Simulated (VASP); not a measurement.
Input:

```
CELL_PARAMETERS angstrom
      1.49990    -2.59790     0.00000
      1.49990     2.59790     0.00000
      0.00000     0.00000     3.27695
ATOMIC_POSITIONS crystal
  Al 0.00000 0.00000 0.00000
  B  0.33333 0.66667 0.50000
  B  0.66667 0.33333 0.50000
```

Method: TPSS meta-GGA, VASP's PBE PAW potentials (set 64) (plane waves; VASP). Numerical set-up: 520 eV cut-off, 12×12×9 Γ-centred mesh, first-order Methfessel-Paxton smearing of 0.10 eV, potentials Al B.

**Question.** What does the run give for the energy per atom (σ→0), band gap (on the k-mesh) with the smallest direct gap where there is one?

**Answer.** 
```json
{
 "band gap (on the k-mesh)": "none (metal, semimetal or under 0.01 eV)",
 "energy per atom (σ→0)": "-7946 meV/atom"
}
```

The compound is AlB2 in the AlB2 type structure. It was relaxed first. The electron count is odd and the run is not spin-polarised, which forces a metal.
